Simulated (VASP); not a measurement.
Output of a VASP run:

**OSZICAR**
```
       N       E                     dE             d eps       ncg     rms          rms(c)
DAV:   1     0.111059372007E+04    0.11106E+04   -0.32178E+04  7128   0.508E+02
DAV:   2     0.118861935361E+03   -0.99173E+03   -0.87552E+03  7224   0.170E+02
DAV:   3    -0.488250359840E+02   -0.16769E+03   -0.15864E+03  8104   0.708E+01
DAV:   4    -0.566162432013E+02   -0.77912E+01   -0.77387E+01  8528   0.161E+01
DAV:   5    -0.568022735423E+02   -0.18603E+00   -0.18590E+00  9720   0.243E+00    0.179E+01
DAV:   6    -0.532840480309E+02    0.35182E+01   -0.44769E-01 10880   0.971E+00    0.132E+01
DAV:   7    -0.531042525496E+02    0.17980E+00   -0.98653E-01  9832   0.212E+00    0.567E+00
DAV:   8    -0.531062119721E+02   -0.19594E-02   -0.14758E-01  9736   0.116E+00    0.135E+00
DAV:   9    -0.531070923185E+02   -0.88035E-03   -0.10309E-02 10408   0.371E-01    0.387E-01
DAV:  10    -0.531079010013E+02   -0.80868E-03   -0.17572E-03  8568   0.757E-02    0.193E-01
DAV:  11    -0.531085733977E+02   -0.67240E-03   -0.52728E-04  8192   0.436E-02    0.831E-02
DAV:  12    -0.531085735242E+02   -0.12651E-06   -0.28625E-05  9496   0.128E-02    0.510E-02
DAV:  13    -0.531085868837E+02   -0.13359E-04   -0.10214E-05  8248   0.700E-03    0.159E-02
DAV:  14    -0.531085914667E+02   -0.45830E-05   -0.25038E-06  8232   0.282E-03    0.128E-02
DAV:  15    -0.531085927744E+02   -0.13077E-05   -0.80898E-07  7696   0.174E-03    0.312E-03
DAV:  16    -0.531085927426E+02    0.31805E-07   -0.87120E-08  9424   0.641E-04
   1 F= -.53108593E+02 E0= -.53108593E+02  d E =-.364657E-26
 imaginary and real dielectric function
```

### OUTCAR
```
------------------------ aborting loop because EDIFF is reached ----------------------------------------
  FORCE on cell =-STRESS in cart. coord.  units (eV):
  Direction    XX          YY          ZZ          XY          YZ          ZX
  --------------------------------------------------------------------------------------
  Total       -0.0756286     -0.0756286     -0.0756286      0.0000000      0.0000000     -0.0000000
  in kB       -0.3624759     -0.3624759     -0.3624759      0.0000000      0.0000000     -0.0000000
  external PRESSURE =      -0.3624759 kB  Pullay stress =       0.0000000 kB
  volume of cell :      334.29
      direct lattice vectors                 reciprocal lattice vectors
     0.000000000  5.508446486  5.508446486    -0.090769694  0.090769694  0.090769694
     5.508446486  0.000000000  5.508446486     0.090769694 -0.090769694  0.090769694
     5.508446486  5.508446486  0.000000000     0.090769694  0.090769694 -0.090769694
 POSITION                                       TOTAL-FORCE (eV/Angst)
 -----------------------------------------------------------------------------------
      0.00000      0.00000      0.00000         0.000000      0.000000      0.000000
      2.75422      2.75422      2.75422         0.000000      0.000000      0.000000
      4.13133      6.88556      4.13133         0.000000      0.000000      0.000000
      6.88556      4.13133      4.13133         0.000000      0.000000      0.000000
      4.13133      4.13133      6.88556         0.000000      0.000000      0.000000
      6.88556      6.88556      6.88556         0.000000      0.000000      0.000000
      6.77747      4.23942      6.77747         0.008181     -0.008181      0.008181
      9.53169      6.99365      6.99365         0.008181     -0.008181     -0.008181
      6.77747      6.77747      4.23942         0.008181      0.008181     -0.008181
      6.99365      9.53169      6.99365        -0.008181      0.008181     -0.008181
      4.23942      4.23942      4.23942        -0.008181     -0.008181     -0.008181
      9.53169      9.53169      9.53169         0.008181      0.008181      0.008181
      4.23942      6.77747      6.77747        -0.008181      0.008181      0.008181
      6.99365      6.99365      9.53169        -0.008181     -0.008181      0.008181
 -----------------------------------------------------------------------------------
    total drift:                                0.000000      0.000000      0.000000
  FREE ENERGIE OF THE ION-ELECTRON SYSTEM (eV)
  ---------------------------------------------------
  free  energy   TOTEN  =       -53.1085927426 eV

  energy  without entropy=      -53.1085927426  energy(sigma->0) =      -53.10859274

 plasma frequency squared (from intraband transitions) (eV^2)
  --------------------------------------------------------------------------------------
       0.000      -0.000       0.000
      -0.000       0.000      -0.000
       0.000      -0.000       0.000

 plasma frequency squared (from interband transitions, int dw w eps(2)(w)) (eV^2)
  --------------------------------------------------------------------------------------
     331.001       0.000       0.000       0.000      -0.000      -0.000
       0.000      -0.000     331.001       0.000       0.000      -0.000
      -0.000       0.000       0.000       0.000     331.001       0.000
```
(Selected blocks of OUTCAR.)

POSCAR:
```
CdIn2S4
1
    0.0000000000     5.5084464855     5.5084464855
    5.5084464855     0.0000000000     5.5084464855
    5.5084464855     5.5084464855    -0.0000000000
Cd In S
2 4 8
Direct
  0.0000000000   0.0000000000   0.0000000000
  0.2500000000   0.2500000000   0.2500000000
  0.6250000000   0.1250000000   0.6250000000
  0.1250000000   0.6250000000   0.6250000000
  0.6250000000   0.6250000000   0.1250000000
  0.6250000000   0.6250000000   0.6250000000
  0.3848111478   0.8455665564   0.3848111478
  0.4044334436   0.8651888522   0.8651888522
  0.3848111478   0.3848111478   0.8455665564
  0.8651888522   0.4044334436   0.8651888522
  0.3848111478   0.3848111478   0.3848111478
  0.8651888522   0.8651888522   0.8651888522
  0.8455665564   0.3848111478   0.3848111478
  0.8651888522   0.8651888522   0.4044334436
```

Q: Write an INCAR and KPOINTS that could have produced this output.

A: Several could match; the one computed here: the input of the run itself, PBE GGA, plane waves, VASP's PBE PAW potentials (set 64).

### KPOINTS
```
Automatic mesh
0
Gamma
6 6 6
0 0 0
```

INCAR:
```
ENCUT  =  400   ! plane-wave cut-off (eV)
SYSTEM  =  CdIn2S4
LCHARG  =  .FALSE.
PREC  =  Accurate
LWAVE  =  .FALSE.
ISMEAR  =  0   ! Gaussian
NBANDS  =  222
LOPTICS  =  .TRUE.
SIGMA  =  0.01
GGA  =  PE   ! PBE
CSHIFT  =  0.1
LMAXMIX  =  4
NEDOS  =  1001
LREAL  =  Auto
LASPH  =  .TRUE.   ! aspherical one-centre terms
NELM  =  100   ! most electronic steps
ALGO  =  Normal   ! blocked Davidson
EDIFF  =  1E-7
```

POTCAR, in this order: Cd In_d S (PBE.64 set). Program: vasp_std.

The dielectric response may not be converged in the k-mesh; for small gaps it tends to come out too large.

The compound is CdIn2S4 in the spinel structure. It was relaxed first.
